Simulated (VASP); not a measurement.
Method: r2SCAN meta-GGA, VASP's PBE PAW potentials (set 64) (plane waves; VASP). Each cell was relaxed at this level, without spin-orbit coupling.

Which of these comes out without a gap?
A. RuSi, P2_13 (198)
B. SiC, P6_3mc (186)
C. SrO, Fm-3m (225)
D. MoSi2, I4/mmm (139)

D, MoSi2, I4/mmm (139). The others have gaps of 0.31 eV (RuSi, P2_13 (198)), 2.40 eV (SiC, P6_3mc (186)), 3.75 eV (SrO, Fm-3m (225)).
